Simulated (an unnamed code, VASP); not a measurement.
**Two plane-wave programs on CuBiH3**

INCAR

```
SYSTEM = CuBiH3
  PREC = Accurate
  ENCUT = 600
  EDIFF = 1E-6
  ISMEAR = 0
  SIGMA = 0.1
  LREAL = .FALSE.
  LASPH = .TRUE.
  NELM = 80
  ALGO = Normal
  ISIF = 3
  LWAVE = .FALSE.
  LCHARG = .FALSE.
  GGA = PE
  IBRION = 2
  NSW = 90
  EDIFFG = -0.04
```

KPOINTS

```
Automatic mesh
0
G
  4 4 4
  0 0 0
```

POSCAR

```
CuBiH3
1.0
    3.8827152558      0.0000000000      0.0000000000
    0.0000000000      3.8827152558      0.0000000000
    0.0000000000      0.0000000000      3.8827152558
Cu Bi H
1 1 3
Direct
    0.0000000000      0.0000000000      0.0000000000
    0.5000000000      0.5000000000      0.5000000000
    0.0000000000      0.5000000000      0.5000000000
    0.5000000000      0.0000000000      0.5000000000
    0.5000000000      0.5000000000      0.0000000000
```

Input for the unnamed code:

```yaml
crystal:
  lattice:
    - [3.8827152558, 0.0, 0.0]
    - [0.0, 3.8827152558, 0.0]
    - [0.0, 0.0, 3.8827152558]
  atoms:
    - { symbol: Cu, position: [0.0, 0.0, 0.0] }
    - { symbol: Bi, position: [0.5, 0.5, 0.5] }
    - { symbol: H, position: [0.0, 0.5, 0.5] }
    - { symbol: H, position: [0.5, 0.0, 0.5] }
    - { symbol: H, position: [0.5, 0.5, 0.0] }
basis:
  ecutwfc: 420
kpoints:
  mp_grid: { grid: [4, 4, 4] }
hamiltonian:
  xc: pbe
scf:
  occupations: { method: gaussian, width: 0.1 }
  lower_state_search: "off"
output:
  forces: true
  stress: true
  eigenvalues: true
relax:
  adjacent_minimum: "off"
  f_tol: 0.04
  max_steps: 70
  cell: { stress_tol: 0.4 }
```

Alike in both runs: task relaxation of cell and atoms; functional PBE; k mesh 4 × 4 × 4; occupations gaussian, width 0.1 eV; no spin polarisation.

|  | VASP | unnamed code |
| --- | --- | --- |
| version | VASP 6.6.1 | unnamed code |
| potentials or method | VASP PAW PBE potentials, release 64 (Cu, Bi_d, H) | scalar-relativistic, plane waves, PAW |
| plane-wave cutoff (eV) | 600 | 420 |
| valence electrons in the cell | 29 | 37 |

```tsv
	VASP	unnamed code	unnamed code less VASP
gap on the k mesh at the Fermi level, each at its own relaxed structure (eV)	none	none	-
relaxed volume (Å³/atom)	14.54	14.46	-0.079
relaxed cell length with the largest relative difference (Å)	4.174	4.166	-0.0076
energy change over the relaxation (meV/atom)	-96	-95	+0.5
```

A gap of «none» marks a metal or a gap that the smearing closes. The two sets of potentials don't hold the same shells in valence.

Caveats: the k mesh is coarse (spacing up to 0.40 Å⁻¹), so the values aren't converged; the volume moved by over 15 % (VASP); spin-orbit coupling is left out, which moves the levels of the heavy elements.

Time and hardware:

- unnamed code: 6.9 s of wall time on 1 thread of an Arm Neoverse V1, started by `dft run input.yaml --threads 1 --pin off --max-ram 2560MiB --backend cpu --events-out ev --progress --plain --runs-dir out`.

Each time is that of a single run on a host shared with other jobs, which can slow it. The unnamed code's time covers its whole relaxation, of 5 steps. The unnamed code was a development build. These times show the scale of the cost.
